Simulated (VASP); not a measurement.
SiP2:

```
Si P
1.0
     4.77554    0.00000    0.00000
    -2.38777    4.13574    0.00000
     0.00000    0.00000    2.83902
Si P
1 2
Direct
  0.00000 0.00000 0.00000
  0.66667 0.33333 0.50000
  0.33333 0.66667 0.50000
```

The cell was built by a generator and needn't be a form met in nature.

| Item | Value |
| --- | --- |
| Program | VASP 6.6.1 |
| Task | relaxation of cell and atoms |
| Functional | PBE |
| Potentials or basis | VASP PAW PBE potentials, release 64 (Si, P) |
| Cutoff | 520 eV |
| k mesh | 5 × 5 × 7 |
| Occupations | gaussian, width 0.15 eV |
| Spin | no spin polarisation |

At the start: pressure -12.4 GPa; volume 18.69 Å³/atom.

Question: How do energy, volume and symmetry change on relaxing?

Answer: Over 11 steps the energy falls by 253.4 meV/atom and the volume is 14.82 Å³/atom (-20.7 %); space group P6/mmm (No. 191, to 0.05 Å).

The path:
```csv
step,energy change (eV),largest force (eV/Å),pressure (GPa),volume (Å³)
1,0.0000,0.0000,-12.36,56.07
2,-0.5436,0.0000,-1.89,45.16
3,-0.5534,0.0000,0.13,43.84
4,-0.6406,0.0000,1.28,43.47
5,-0.7276,0.0000,4.52,42.64
6,-0.7412,0.0000,3.25,42.92
7,-0.7424,0.0000,3.53,42.85
8,-0.7395,0.0000,0.40,44.49
9,-0.7521,0.0000,2.00,43.60
10,-0.7589,0.0000,-0.75,44.81
11,-0.7603,0.0000,-0.01,44.46
```

Final structure:
```xyz
3
Lattice="4.5828 0.0000 0.0000 -2.2914 3.9688 0.0000 0.0000 0.0000 2.4446" Properties=species:S:1:pos:R:3 pbc="T T T"
Si    0.0000    0.0000    0.0000
P     2.2914    1.3229    1.2223
P     0.0000    2.6459    1.2223
```

Caveat: the volume moved by over 15 % at a fixed basis, so the end points are rough.

Run time: the PBE cell relaxation behind this (3 atoms in its input) took 33 s of wall time on one MPI rank of Intel Xeon Platinum 8259CL (Skylake/Cascade Lake). Launch command: `mpirun -np 1 vasp_std > vasp.out`. The host was shared, so the time is rough.
